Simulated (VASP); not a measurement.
A periodic (001) film of AlAs (zinc blende) under uniaxial in-plane strain along a face diagonal of the cubic cell (so the strain includes shear in the cubic axes), with the perpendicular in-plane length held fixed and the normal axis and ions relaxed with LDA. Strain is measured from an LDA-relaxed cell that came out slightly tetragonal (3.999 Å along the face diagonals, 5.604 Å along the normal), so zero is already a little stretched in plane compared with the cubic crystal. Gaps from mBJ in VASP (PAW), over mesh and path in the film cell's folded zone.

| strain (%) | gap (eV) |
|---|---|
| -1 | 2.092 |
| +1 | 2.042 |

**Question.** Take the line through the two rows and predict the gap at -2 %.

**Answer.** The slope is -0.025 eV per cent, which gives 2.067 + (-0.025)(-2) = 2.12 eV. The run gave 2.00 eV, -0.12 eV from the line, so the dependence isn't linear over this range; another valley or band may have taken over.

Runs of the series that failed, ran out of time, didn't relax or are held back are left out.

The compound is AlAs in the zinc blende structure.
